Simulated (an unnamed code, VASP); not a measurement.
# C ((7,0) C nanotube) in two plane-wave programs

Aim: how closely do two programs agree when they are given the same cell, functional and k mesh? The cell is taken from a series of runs on this material, whose earlier steps may have relaxed, scaled, displaced or heated it; both programs get it as it stands. Other levels of theory on this material are compared in a session of their own.

Program: the unnamed code. Level of theory: plane waves, with VASP 6.6.1 beside it; LDA and PBEsol. Results are calculated unless marked as measured.

### 1. Starting point

The cell holds 28 atoms: 28 C. Its edges and angles: a = 12.280 Å, b = 12.143 Å, c = 4.269 Å, α = 90.0°, β = 90.0°, γ = 90.0°. Vacuum lies along a and b. The structure's axis is c.

### 2. VASP: single point, LDA

With cell and atoms fixed, the geometry can't cause a difference; cores, projectors, grids and the points listed under the comparison can.

Lines of VASP's logs that name or quote its potential files are left out.

INCAR reads:

```
SYSTEM = C
PREC = Accurate
ENCUT = 520
EDIFF = 1E-06
NELM = 120
ISMEAR = -1
SIGMA = 0.05
LREAL = .FALSE.
ALGO = Normal
GGA = PW92
NBANDS = 76
LORBIT = 11
LWAVE = .FALSE.
LCHARG = .FALSE.
ISIF = 2
LASPH = .TRUE.
GGA_COMPAT = .FALSE.
EFERMI = MIDGAP
KPAR = 4
```

POSCAR reads:

```
C
1.0
   12.2800000000      0.0000000000      0.0000000000
    0.0000000000     12.1430000000      0.0000000000
    0.0000000000      0.0000000000      4.2692305357
C
28
Direct
    0.2948370540      0.5999060360      0.0005472630
    0.2948370540      0.4000782290      0.0005472630
    0.4493355170      0.7245006780      0.0005434210
    0.4493355170      0.2754835870      0.0005434210
    0.6419797855      0.6800203110      0.0005382580
    0.6419797855      0.3199639540      0.0005382580
    0.7277432515      0.4999921325      0.0005392400
    0.2948370540      0.5999060360      0.3327860700
    0.2948370540      0.4000782290      0.3327860700
    0.4493355170      0.7245006780      0.3327899120
    0.4493355170      0.2754835870      0.3327899120
    0.6419797855      0.6800203110      0.3327950750
    0.6419797855      0.3199639540      0.3327950750
    0.7277432515      0.4999921325      0.3327940930
    0.2722737855      0.4999921325      0.5005392400
    0.3580372515      0.6800203110      0.5005382580
    0.3580372515      0.3199639540      0.5005382580
    0.5506815200      0.7245006780      0.5005434210
    0.5506815200      0.2754835870      0.5005434210
    0.7051799830      0.5999060360      0.5005472630
    0.7051799830      0.4000782290      0.5005472630
    0.2722737855      0.4999921325      0.8327940930
    0.3580372515      0.6800203110      0.8327950750
    0.3580372515      0.3199639540      0.8327950750
    0.5506815200      0.7245006780      0.8327899120
    0.5506815200      0.2754835870      0.8327899120
    0.7051799830      0.5999060360      0.8327860700
    0.7051799830      0.4000782290      0.8327860700
```

KPOINTS reads:

```
Automatic mesh
0
Gamma
1 1 15
0 0 0
```

The projector-augmented-wave data sets are C (LDA family, release 64).

The run is started by

```
mpirun -np 4 vasp_std
```

Numbers of over 12 decimals in the logs are rounded to 6 here.

Output:

```text
[banner, memory and clock lines left out]
running    4 mpi-ranks, on    1 nodes
 distrk:  each k-point on    1 cores,    4 groups
 distr:  one band on    1 cores,    1 groups

 POSCAR found type information on POSCAR C
 POSCAR found :  1 types and      28 ions
|                                                                             |
|               ----> ADVICE to this user running VASP <----                  |
|                                                                             |
|     You have a (more or less) 'large supercell' and for larger cells it     |
|     might be more efficient to use real-space projection operators.         |
|     Therefore, try LREAL= Auto in the INCAR file.                           |
|     Mind: For very accurate calculation, you might also keep the            |
|     reciprocal projection scheme (i.e. LREAL=.FALSE.).                      |
|                                                                             |

|                                                                             |
|               ----> ADVICE to this user running VASP <----                  |
|                                                                             |
|     You enforced a specific xc type in the INCAR file but a different       |
|     [... a line on the potential file left out ...]
|     I HOPE YOU KNOW WHAT YOU ARE DOING!                                     |
|                                                                             |

 LDA part: xc-table for (Slater(with rela. corr.)+PW92), standard interpolation
 POSCAR, INCAR and KPOINTS ok, starting setup
 FFT: planning ... GRIDC
 FFT: planning ... GRID_SOFT
 FFT: planning ... GRID
 WAVECAR not read
 entering main loop
       N       E                     dE             d eps       ncg     rms          rms(c)
DAV:   1     0.824487082830E+03    0.82449E+03   -0.48259E+04  1256   0.122E+03
DAV:   2    -0.170848786317E+03   -0.99534E+03   -0.95234E+03  1696   0.290E+02
DAV:   3    -0.291038807175E+03   -0.12019E+03   -0.11908E+03  1488   0.104E+02
DAV:   4    -0.294817106111E+03   -0.37783E+01   -0.37606E+01  1552   0.222E+01
DAV:   5    -0.294945083569E+03   -0.12798E+00   -0.12780E+00  1672   0.353E+00    0.238E+01
DAV:   6    -0.280448811241E+03    0.14496E+02   -0.14250E+01  1408   0.113E+01    0.135E+01
DAV:   7    -0.275508566513E+03    0.49402E+01   -0.17421E+01  1432   0.123E+01    0.354E+00
DAV:   8    -0.275495138027E+03    0.13428E-01   -0.90430E-01  1404   0.323E+00    0.616E-01
DAV:   9    -0.275467998058E+03    0.27140E-01   -0.87993E-02  1464   0.945E-01    0.275E-01
DAV:  10    -0.275467263481E+03    0.73458E-03   -0.15392E-02  1532   0.356E-01    0.171E-01
DAV:  11    -0.275469080805E+03   -0.18173E-02   -0.25870E-02  1308   0.369E-01    0.101E-01
DAV:  12    -0.275472048777E+03   -0.29680E-02   -0.27926E-03  1304   0.156E-01    0.619E-02
DAV:  13    -0.275473643914E+03   -0.15951E-02   -0.84367E-04  1368   0.783E-02    0.454E-02
DAV:  14    -0.275477386022E+03   -0.37421E-02   -0.60707E-04  1340   0.520E-02    0.537E-02
DAV:  15    -0.275478277551E+03   -0.89153E-03   -0.10178E-04  1448   0.189E-02    0.149E-02
DAV:  16    -0.275478834076E+03   -0.55652E-03   -0.12088E-04  1284   0.174E-02    0.139E-02
DAV:  17    -0.275478840611E+03   -0.65351E-05   -0.34000E-06  1116   0.373E-03    0.533E-03
DAV:  18    -0.275478842369E+03   -0.17581E-05   -0.10745E-06  1016   0.305E-03    0.193E-03
DAV:  19    -0.275478843223E+03   -0.85394E-06   -0.12338E-07   876   0.115E-03
   1 F= -.27547884E+03 E0= -.27547487E+03  d E =-.794367E-02
```

Parts of OUTCAR (step 2):

```text
ion  position               nearest neighbor table
   1  0.295  0.600  0.001-   8 1.42  23 1.44  22 1.44
   2  0.295  0.400  0.001-   9 1.42  24 1.44  22 1.44
   3  0.449  0.725  0.001-  10 1.42  23 1.44  25 1.44
   4  0.449  0.275  0.001-  11 1.42  24 1.44  26 1.44
   5  0.642  0.680  0.001-  12 1.42  25 1.44  27 1.44
   6  0.642  0.320  0.001-  13 1.42  26 1.44  28 1.44
   7  0.728  0.500  0.001-  14 1.42  28 1.44  27 1.44
   8  0.295  0.600  0.333-   1 1.42  16 1.44  15 1.44
   9  0.295  0.400  0.333-   2 1.42  17 1.44  15 1.44
  10  0.449  0.725  0.333-   3 1.42  16 1.44  18 1.44
  11  0.449  0.275  0.333-   4 1.42  17 1.44  19 1.44
  12  0.642  0.680  0.333-   5 1.42  18 1.44  20 1.44
  13  0.642  0.320  0.333-   6 1.42  19 1.44  21 1.44
  14  0.728  0.500  0.333-   7 1.42  21 1.44  20 1.44
  15  0.272  0.500  0.501-  22 1.42   9 1.44   8 1.44
  16  0.358  0.680  0.501-  23 1.42  10 1.44   8 1.44
  17  0.358  0.320  0.501-  24 1.42  11 1.44   9 1.44
  18  0.551  0.725  0.501-  25 1.42  12 1.44  10 1.44
  19  0.551  0.275  0.501-  26 1.42  13 1.44  11 1.44
  20  0.705  0.600  0.501-  27 1.42  12 1.44  14 1.44
  21  0.705  0.400  0.501-  28 1.42  13 1.44  14 1.44
  22  0.272  0.500  0.833-  15 1.42   2 1.44   1 1.44
  23  0.358  0.680  0.833-  16 1.42   3 1.44   1 1.44
  24  0.358  0.320  0.833-  17 1.42   4 1.44   2 1.44
  25  0.551  0.725  0.833-  18 1.42   5 1.44   3 1.44
  26  0.551  0.275  0.833-  19 1.42   6 1.44   4 1.44
  27  0.705  0.600  0.833-  20 1.42   5 1.44   7 1.44
  28  0.705  0.400  0.833-  21 1.42   6 1.44   7 1.44

  LATTYP: Found a simple orthorhombic cell.
 ALAT       =     4.2692305357
 B/A-ratio  =     2.8443064619
 C/A-ratio  =     2.8763965537

 Subroutine GETGRP returns: Found  8 space group operations
 (whereof  1 operations were pure point group operations)

The static configuration has the point symmetry C_1 .
 The point group associated with its full space group is D_2h.

 Found      8 irreducible k-points:

   k-points           NKPTS =      8   k-points in BZ     NKDIM =      8   number of bands    NBANDS=     76

   dimension x,y,z NGX =    96 NGY =   90 NGZ =   32
   dimension x,y,z NGXF=   192 NGYF=  180 NGZF=   64

   ENCUT  =  520.0 eV  38.22 Ry    6.18 a.u.  22.83 22.58  7.94*2*pi/ulx,y,z

   NELECT =     112.0000    total number of electrons

 k-points in reciprocal lattice and weights: Automatic mesh
   0.00000000  0.00000000  0.00000000       0.067
   0.00000000  0.00000000  0.06666667       0.133
   0.00000000  0.00000000  0.13333333       0.133
   0.00000000  0.00000000  0.20000000       0.133
   0.00000000  0.00000000  0.26666667       0.133
   0.00000000  0.00000000  0.33333333       0.133
   0.00000000  0.00000000  0.40000000       0.133
   0.00000000  0.00000000  0.46666667       0.133

 average (electrostatic) potential at core
       1 -60.7621       2 -60.7621       3 -60.7626       4 -60.7626       5 -60.7629
       6 -60.7629       7 -60.7631       8 -60.7621       9 -60.7621      10 -60.7625
      11 -60.7625      12 -60.7629      13 -60.7629      14 -60.7631      15 -60.7631
      16 -60.7629      17 -60.7629      18 -60.7626      19 -60.7626      20 -60.7621
      21 -60.7621      22 -60.7631      23 -60.7629      24 -60.7629      25 -60.7625
      26 -60.7625      27 -60.7621      28 -60.7621

 E-fermi :  -1.3428

 k-point     1 :       0.0000    0.0000    0.0000
  band No.  band energies     occupation
    ...
     52      -2.9107      2.00000
     53      -2.1835      2.00000
     54      -2.1755      2.00000
     55      -1.4535      1.80298
     56      -1.4525      1.79953
     57      -1.2712      0.38588
     58      -0.6911      0.00000
     59      -0.6886      0.00000
     60      -0.6089      0.00000
     61      -0.6065      0.00000
    ...

 k-point     2 :       0.0000    0.0000    0.0667
  band No.  band energies     occupation
    ...
     52      -3.1171      2.00000
     53      -2.2005      2.00000
     54      -2.1928      2.00000
     55      -1.7623      1.99955
     56      -1.7611      1.99953
     57      -1.0582      0.00672
     58      -0.4787      0.00000
     59      -0.4761      0.00000
     60      -0.3064      0.00000
     61      -0.3042      0.00000
    ...

 k-point     3 :       0.0000    0.0000    0.1333
  band No.  band energies     occupation
    ...
     52      -3.5868      2.00000
     53      -2.2942      2.00000
     54      -2.2927      2.00000
     55      -2.2549      2.00000
     56      -2.2483      2.00000
     57      -0.5765      0.00000
     58       0.0087      0.00000
     59       0.0116      0.00000
     60       0.2086      0.00000
     61       0.2107      0.00000
    ...

  Total       -8.2299170     -8.2242578    -15.9216403      0.0000000      0.0000000      0.0000000
  in kB      -20.7124785    -20.6982356    -40.0704687      0.0000000      0.0000000      0.0000000
  external PRESSURE =     -27.1603943 kB  Pullay stress =       0.0000000 kB

  energy-cutoff  :      520.00
  volume of cell :      636.61
      direct lattice vectors                 reciprocal lattice vectors
    12.280000000  0.000000000  0.000000000     0.081433225  0.000000000  0.000000000
     0.000000000 12.143000000  0.000000000     0.000000000  0.082351972  0.000000000
     0.000000000  0.000000000  4.269230536     0.000000000  0.000000000  0.234234247

 POSITION                                       TOTAL-FORCE (eV/Angst)
 -----------------------------------------------------------------------------------
      3.62060      7.28466      0.00234         0.183960     -0.088426      0.007343
      3.62060      4.85815      0.00234         0.183960      0.088426      0.007343
      5.51784      8.79761      0.00232         0.045858     -0.199040      0.007946
      5.51784      3.34520      0.00232         0.045858      0.199040      0.007946
      7.88351      8.25749      0.00230        -0.127126     -0.159418      0.007925
      7.88351      3.88532      0.00230        -0.127126      0.159418      0.007925
      8.93669      6.07140      0.00230        -0.204114      0.000000      0.007894
      3.62060      7.28466      1.42074         0.183960     -0.088426     -0.007343
      3.62060      4.85815      1.42074         0.183960      0.088426     -0.007343
      5.51784      8.79761      1.42076         0.045858     -0.199040     -0.007946
      5.51784      3.34520      1.42076         0.045858      0.199040     -0.007946
      7.88351      8.25749      1.42078        -0.127126     -0.159418     -0.007925
      7.88351      3.88532      1.42078        -0.127126      0.159418     -0.007925
      8.93669      6.07140      1.42077        -0.204114      0.000000     -0.007894
      3.34352      6.07140      2.13692         0.204114      0.000000      0.007894
      4.39670      8.25749      2.13691         0.127126     -0.159418      0.007925
      4.39670      3.88532      2.13691         0.127126      0.159418      0.007925
      6.76237      8.79761      2.13694        -0.045858     -0.199040      0.007946
      6.76237      3.34520      2.13694        -0.045858      0.199040      0.007946
      8.65961      7.28466      2.13695        -0.183960     -0.088426      0.007343
      8.65961      4.85815      2.13695        -0.183960      0.088426      0.007343
      3.34352      6.07140      3.55539         0.204114      0.000000     -0.007894
      4.39670      8.25749      3.55539         0.127126     -0.159418     -0.007925
      4.39670      3.88532      3.55539         0.127126      0.159418     -0.007925
      6.76237      8.79761      3.55537        -0.045858     -0.199040     -0.007946
      6.76237      3.34520      3.55537        -0.045858      0.199040     -0.007946
      8.65961      7.28466      3.55536        -0.183960     -0.088426     -0.007343
      8.65961      4.85815      3.55536        -0.183960      0.088426     -0.007343
 -----------------------------------------------------------------------------------
    total drift:                               -0.000001      0.000000      0.000082

  FREE ENERGIE OF THE ION-ELECTRON SYSTEM (eV)
  ---------------------------------------------------
  free  energy   TOTEN  =      -275.4788432229 eV

  energy  without entropy=     -275.4708995490  energy(sigma->0) =     -275.47487139

 total charge
# of ion       s       p       d       tot
------------------------------------------
    1        0.850   1.775   0.000   2.626
    2        0.850   1.775   0.000   2.626
    3        0.850   1.775   0.000   2.625
    4        0.850   1.775   0.000   2.625
    5        0.850   1.775   0.000   2.625
    6        0.850   1.775   0.000   2.625
    7        0.850   1.775   0.000   2.625
    8        0.850   1.775   0.000   2.626
    9        0.850   1.775   0.000   2.626
   10        0.850   1.775   0.000   2.625
   11        0.850   1.775   0.000   2.625
   12        0.850   1.775   0.000   2.625
   13        0.850   1.775   0.000   2.625
   14        0.850   1.775   0.000   2.625
   15        0.850   1.775   0.000   2.625
   16        0.850   1.775   0.000   2.625
   17        0.850   1.775   0.000   2.625
   18        0.850   1.775   0.000   2.625
   19        0.850   1.775   0.000   2.625
   20        0.850   1.775   0.000   2.626
   21        0.850   1.775   0.000   2.626
   22        0.850   1.775   0.000   2.625
   23        0.850   1.775   0.000   2.625
   24        0.850   1.775   0.000   2.625
   25        0.850   1.775   0.000   2.625
   26        0.850   1.775   0.000   2.625
   27        0.850   1.775   0.000   2.626
   28        0.850   1.775   0.000   2.626
--------------------------------------------------
tot         23.811  49.703   0.000  73.514

[... 3 further parts left out ...]
```

(Part 1 of 2 ends here.)

[Lines on the potential files, build, host, timing and source positions are cut from VASP's logs without a mark.]

[Logs are printed without paths, hosts, clocks, repeated set-up lines and the standing remarks that a program may print on its own settings, such as how far it seeks lower states.]

[Hosts, paths, dates, database ids (printed as entryN), source tags and the programs' standing remarks are cut or masked in the printed files.]

[VASP runs that did not converge can be left out without a line of their own.]
